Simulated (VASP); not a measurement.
# NbMoN (an interface model) in VASP: work function with PBEsol

Aim: the work function of NbMoN (an interface model) with PBEsol.

All numbers are computed with VASP 6.6.1; they aren't measurements. Logs are shortened: lines on timing, memory, paths and dates and some standing lists are left out, and cuts for length are marked.

## (1) The structure

The cell holds a interface, 12 atoms: a = 3.095 Å, b = 3.095 Å, c = 25.509 Å, α = 90.00°, β = 90.00°, γ = 90.00°.

The cell was built by a generator and needn't be a form met in nature.

## (2) Work function, PBEsol

INCAR reads:

```
PREC = Accurate ; ENCUT = 520
EDIFF = 1E-6 ; ISMEAR = 1
SIGMA = 0.1 ; LREAL = F
LASPH = T ; NELM = 100
ALGO = Fast ; ISIF = 2
LWAVE = F ; LCHARG = T
LDIPOL = T ; IDIPOL = 3
DIPOL = 0.5 0.5 0.467 ; GGA = PS
LVHAR = T ; LVACPOTAV = T
KPAR = 4
```

KPOINTS reads:

```
regular mesh
0
Gamma
  11 11 1
```

POSCAR reads:

```
NbMoN                                   
1.0
    3.0953599700      0.0000000000      0.0000000000
    0.0000000000      3.0953599700      0.0000000000
    0.0000000000      0.0000000000     25.5093316900
  Nb              N               Mo            
     4     4     4
Selective dynamics
Direct
     0.0000000000000000    0.0000000000000000    0.2352080400000034   F   F   F
     0.5000000000000000    0.5000000000000000    0.3230684767638146   T   T   T
     0.0000000000000000    0.0000000000000000    0.4029760239997310   T   T   T
     0.5000000000000000    0.5000000000000000    0.4986340884552464   T   T   T
     0.5000000000000000    0.5000000000000000    0.2352080400000034   F   F   F
     0.0000000000000000    0.0000000000000000    0.3157489851230992   T   T   T
     0.5000000000000000    0.5000000000000000    0.4112573821510208   T   T   T
     0.0000000000000000    0.0000000000000000    0.4889653505810989   T   T   T
     0.0000000000000000    0.0000000000000000    0.5715697563100995   T   T   T
     0.5000000000000000    0.5000000000000000    0.6311003808711534   T   T   T
     0.0000000000000000    0.0000000000000000    0.6951283875109945   T   T   T
     0.5000000000000000    0.5000000000000000    0.7496569051225697   T   T   T
```

Potentials or basis: VASP PAW PBE potentials, release 64 (Nb_sv, N, Mo_sv).

Command:

```sh
$ cat potpaw_PBE.64/Nb_sv/POTCAR potpaw_PBE.64/N/POTCAR potpaw_PBE.64/Mo_sv/POTCAR > POTCAR
$ mpirun -np 4 vasp_std > vasp.out
```

OUTCAR:

```text
PREC = Accurate
   ENCUT = 520
   EDIFF = 1E-6
   ISMEAR = 1
   LREAL = F
   LASPH = T
   NELM = 100
   ISIF = 2
   GGA = PS

 ion  position               nearest neighbor table
   1  0.000  0.000  0.235-   6 2.05   5 2.19   5 2.19   5 2.19   5 2.19
   2  0.500  0.500  0.323-   6 2.20   6 2.20   6 2.20   6 2.20   5 2.24   7 2.25   3 2.99   3 2.99
                             3 2.99   3 2.99
   3  0.000  0.000  0.403-   8 2.19   7 2.20   7 2.20   7 2.20   7 2.20   6 2.23   2 2.99   2 2.99
                             2 2.99   2 2.99
   4  0.500  0.500  0.499-   8 2.20   8 2.20   8 2.20   8 2.20   7 2.23   9 2.87   9 2.87   9 2.87
                             9 2.87
   5  0.500  0.500  0.235-   1 2.19   1 2.19   1 2.19   1 2.19   2 2.24
   6  0.000  0.000  0.316-   1 2.05   2 2.20   2 2.20   2 2.20   2 2.20   3 2.23
   7  0.500  0.500  0.411-   3 2.20   3 2.20   3 2.20   3 2.20   4 2.23   2 2.25
   8  0.000  0.000  0.489-   9 2.11   3 2.19   4 2.20   4 2.20   4 2.20   4 2.20
   9  0.000  0.000  0.572-   8 2.11  10 2.66  10 2.66  10 2.66  10 2.66   4 2.87   4 2.87   4 2.87
                             4 2.87  11 3.15
  10  0.500  0.500  0.631-   9 2.66   9 2.66   9 2.66   9 2.66  11 2.73  11 2.73  11 2.73  11 2.73
                            12 3.02
  11  0.000  0.000  0.695-  12 2.59  12 2.59  12 2.59  12 2.59  10 2.73  10 2.73  10 2.73  10 2.73
                             9 3.15
  12  0.500  0.500  0.750-  11 2.59  11 2.59  11 2.59  11 2.59  10 3.02

  LATTYP: Found a simple tetragonal cell.
 ALAT       =     3.0953599700
 C/A-ratio  =     8.2411518974

  Lattice vectors:

 A1 = (   3.0953599700,   0.0000000000,   0.0000000000)
 A2 = (   0.0000000000,   3.0953599700,   0.0000000000)
 A3 = (   0.0000000000,   0.0000000000,  25.5093316900)

Analysis of symmetry for initial positions (statically):
=====================================================================
 Subroutine PRICEL returns:
 Original cell was already a primitive cell.

 Routine SETGRP: Setting up the symmetry group for a
 simple tetragonal supercell.

 Subroutine GETGRP returns: Found  8 space group operations
 (whereof  8 operations were pure point group operations)
 out of a pool of 16 trial point group operations.

The static configuration has the point symmetry C_4v.

Analysis of symmetry for dynamics (positions and initial velocities):
=====================================================================
 Subroutine PRICEL returns:
 Original cell was already a primitive cell.

 Routine SETGRP: Setting up the symmetry group for a
 simple tetragonal supercell.

 Subroutine GETGRP returns: Found  8 space group operations
 (whereof  8 operations were pure point group operations)
 out of a pool of 16 trial point group operations.

The dynamic configuration has the point symmetry C_4v.

Analysis of constrained symmetry for selective dynamics:
=====================================================================
 Subroutine PRICEL returns:
 Original cell was already a primitive cell.

 Routine SETGRP: Setting up the symmetry group for a
 simple tetragonal supercell.

 Subroutine GETGRP returns: Found  8 space group operations
 (whereof  8 operations were pure point group operations)
 out of a pool of 16 trial point group operations.

The constrained configuration has the point symmetry C_4v.

 Subroutine INISYM returns: Found  8 space group operations
 (whereof  8 operations are pure point group operations),
 and found     1 'primitive' translations

----------------------------------------------------------------------------------------

                                     Primitive cell

  volume of cell :     244.4114

  direct lattice vectors                    reciprocal lattice vectors
     3.095359970  0.000000000  0.000000000     0.323064202  0.000000000  0.000000000
     0.000000000  3.095359970  0.000000000     0.000000000  0.323064202  0.000000000
     0.000000000  0.000000000 25.509331690     0.000000000  0.000000000  0.039201341

  length of vectors
     3.095359970  3.095359970 25.509331690     0.323064202  0.323064202  0.039201341

  position of ions in fractional coordinates (direct lattice)
[... 41 lines left out ...]
     0.000000000  0.000000000  0.039201341     0.000000000  0.000000000  1.000000000

  Length of vectors
     0.029369473  0.029369473  0.039201341

  Shift w.r.t. Gamma in fractional coordinates (k-lattice)
     0.000000000  0.000000000  0.000000000

 Subroutine IBZKPT returns following result:
 ===========================================

 Found     21 irreducible k-points:

 Following reciprocal coordinates:
            Coordinates               Weight
  0.000000  0.000000  0.000000      1.000000
  0.090909  0.000000  0.000000      4.000000
  0.181818  0.000000  0.000000      4.000000
  0.272727  0.000000  0.000000      4.000000
  0.363636  0.000000  0.000000      4.000000
  0.454545  0.000000  0.000000      4.000000
[... 13 lines left out ...]
  0.454545  0.363636  0.000000      8.000000
  0.454545  0.454545  0.000000      4.000000
   k-points           NKPTS =     21   k-points in BZ     NKDIM =     21   number of bands    NBANDS=     76
   number of dos      NEDOS =    301   number of ions     NIONS =     12
   total plane-waves  NPLWV = 110592
   dimension x,y,z NGX =    24 NGY =   24 NGZ =  192
   dimension x,y,z NGXF=    48 NGYF=   48 NGZF=  384
   ions per type =               4   4   4
   NGX,Y,Z   is equivalent  to a cutoff of  12.89, 12.89, 12.51 a.u.
   NGXF,Y,Z  is equivalent  to a cutoff of  25.78, 25.78, 25.03 a.u.
 SYSTEM =  unknown system
   PREC   = accura    normal or accurate (medium, high low for compatibility)
   ISTART =      0    job   : 0-new  1-cont  2-samecut
   ICHARG =      2    charge: 1-file 2-atom 10-const
   ISPIN  =      1    spin polarized calculation?
   LNONCOLLINEAR =      F non collinear calculations
   LSORBIT =      F    spin-orbit coupling
   LASPH  =      T    aspherical Exc in radial PAW
   ENCUT  =  520.0 eV  38.22 Ry    6.18 a.u.   5.76  5.76 47.43*2*pi/ulx,y,z
   NELM   =    100;   NELMIN=  2; NELMDL= -5     # of ELM steps
   EDIFF  = 0.1E-05   stopping-criterion for ELM
   LREAL  =      F    real-space projection
   EDIFFG = 0.1E-04   stopping-criterion for IOM
   NSW    =      0    number of steps for IOM
   IBRION =     -1    ionic relax: 0-MD 1-quasi-New 2-CG
   NFREE  =      0    steps in history (QN), initial steepest desc. (CG)
   ISIF   =      2    stress and relaxation
   ISYM   =      2    0-nonsym 1-usesym 2-fastsym
   POTIM  = 0.5000    time-step for ionic-motion
   TEBEG  =    0.0;   TEEND  =   0.0 temperature during run
   PSTRESS=    0.0 pullay stress
   NELECT =     128.0000    total number of electrons
   NUPDOWN=      -1.0000    fix difference up-down
   EMIN   =  10.00;   EMAX   =-10.00  energy-range for DOS
   EFERMI =   0.00;   METHOD = LEGACY
   ISMEAR =     1;   SIGMA  =   0.10  broadening in eV -4-tet -1-fermi 0-gaus
   EFERMI_NEDOS =   21; number of points for ismear=-14 and -15
   IALGO  =     68    algorithm
   IMIX   =      4    mixing-type and parameters
     AMIX     =   0.40;   BMIX     =  1.00
     AMIX_MAG =   1.60;   BMIX_MAG =  1.00
  volume/ion in A,a.u.               =      20.37       137.45
  Fermi-wavevector in a.u.,A,eV,Ry     =   1.319586  2.493656 23.691921  1.741307
  Thomas-Fermi vector in A             =   2.449473
   LORBIT       =      0    0 simple, 1 ext, 2 COOP (PROOUT), +10 PAW based schemes
   GGA     = PS    functional components
   LHFCALC =     F    Hartree Fock is set to
   AEXX    =    0.0000 exact exchange contribution
   IVDW    =     0    specifies the selected vdW correction
   LEPSILON=     F    determine dielectric tensor
   LRPA    =     F    only Hartree local field effects (RPA)
 non-spin polarized calculation
 RMM-DIIS sequential band-by-band and
 Methfessel and Paxton  Order N= 1 SIGMA  =   0.10
  energy-cutoff  :      520.00
  volume of cell :      244.41
 maximum number of plane-waves:      6612
 NGX is ok and might be reduce to    24
   NGX = 11   NGY = 11   NGZ = 95

 dipolmoment           0.000000      0.000000     -0.042125 electrons x Angstroem

 number of electron     127.9999985 magnetization

 dipolmoment           0.000000      0.000000      0.037667 electrons x Angstroem

 Free energy of the ion-electron system (eV)
  ---------------------------------------------------
  ext. energy  EPLUGINS =         0.00000000
  ---------------------------------------------------
  free energy    TOTEN  =      -131.80791642 eV

  energy without entropy =     -131.80659339  energy(sigma->0) =     -131.80747541

 E-fermi :   6.5339     XC(G=0):  -8.9149

 val. band max:        6.5258798208   @ k =   0.0000   0.0000   0.0000
 cond. band min:       6.5478949973   @ k =   0.2727   0.1818   0.0000
 fundamental gap:      0.0220151765
 Fermi energy:         6.5338975399

 k-point     1 :       0.0000    0.0000    0.0000
  band No.  band energies     occupation
      1     -54.3685      2.00000
      2     -54.1738      2.00000
      3     -53.9720      2.00000
      4     -53.7379      2.00000
      5     -49.6903      2.00000
      6     -49.6500      2.00000
[... 1648 lines left out ...]
     75       9.4864      0.00000
     76       9.9473      0.00000

------------------------ aborting loop because EDIFF is reached ----------------------------------------

  FORCE on cell =-STRESS in cart. coord.  units (eV):
  Direction    XX          YY          ZZ          XY          YZ          ZX
  --------------------------------------------------------------------------------------
  -------------------------------------------------------------------------------------
  Total       -5.5414461     -5.5414461     -0.2458958      0.0000000      0.0000000      0.0000000
  in kB      -36.3255575    -36.3255575     -1.6119080      0.0000000      0.0000000      0.0000000
  external PRESSURE =     -24.7543410 kB  Pullay stress =       0.0000000 kB

 VOLUME and BASIS-vectors are now :
 -----------------------------------------------------------------------------
  energy-cutoff  :      520.00
  volume of cell :      244.41
      direct lattice vectors                 reciprocal lattice vectors
     3.095359970  0.000000000  0.000000000     0.323064202  0.000000000  0.000000000
     0.000000000  3.095359970  0.000000000     0.000000000  0.323064202  0.000000000
     0.000000000  0.000000000 25.509331690     0.000000000  0.000000000  0.039201341

 POSITION                                       TOTAL-FORCE (eV/Angst)
 -----------------------------------------------------------------------------------
      0.00000      0.00000      6.00000        -0.000000     -0.000000      1.162471
      1.54768      1.54768      8.24126         0.000000     -0.000000      0.003349
      0.00000      0.00000     10.27965        -0.000000     -0.000000     -0.008143
      1.54768      1.54768     12.71982        -0.000000      0.000000     -0.008735
      1.54768      1.54768      6.00000        -0.000000      0.000000     -1.137559
      0.00000      0.00000      8.05455        -0.000000     -0.000000     -0.007150
      1.54768      1.54768     10.49090        -0.000000     -0.000000     -0.007959
      0.00000      0.00000     12.47318        -0.000000     -0.000000     -0.001745
      0.00000      0.00000     14.58036        -0.000000     -0.000000     -0.007297
      1.54768      1.54768     16.09895        -0.000000     -0.000000      0.010520
      0.00000      0.00000     17.73226         0.000000      0.000000     -0.002803
      1.54768      1.54768     19.12325         0.000000     -0.000000      0.005051
 -----------------------------------------------------------------------------------
    total drift:                               -0.000000     -0.000000     -0.003421

  FREE ENERGIE OF THE ION-ELECTRON SYSTEM (eV)
  ---------------------------------------------------
  free  energy   TOTEN  =      -131.8079164173 eV

  energy  without entropy=     -131.8065933856  energy(sigma->0) =     -131.80747541

 vacuum level on the upper side and lower side of the slab        10.416         9.707
```

Run time: 5.7 min. Hardware: 4 MPI ranks of Intel Xeon Platinum 8559C (Emerald Rapids), shared host; peak memory 0.52 GiB.

Results:

```yaml
Free_energy: -131.8079 eV
Largest_force: 1.162 eV/Å
Band_gap_on_the_k_mesh: none (metal or under the smearing width)
Work_function_of_the_upper_face: 3.88 eV
Work_function_of_the_lower_face: 3.17 eV
```

Forces on the atoms (eV/Å):
```
Nb   0.000  0.000  1.162
Nb   0.000  0.000  0.003
Nb   0.000  0.000 -0.008
Nb   0.000  0.000 -0.009
N    0.000  0.000 -1.138
N    0.000  0.000 -0.007
N    0.000  0.000 -0.008
N    0.000  0.000 -0.002
Mo   0.000  0.000 -0.007
Mo   0.000  0.000  0.011
Mo   0.000  0.000 -0.003
Mo   0.000  0.000  0.005
```

Caveat: the PAW data sets were made with another functional, which shifts forces and pressure a little.
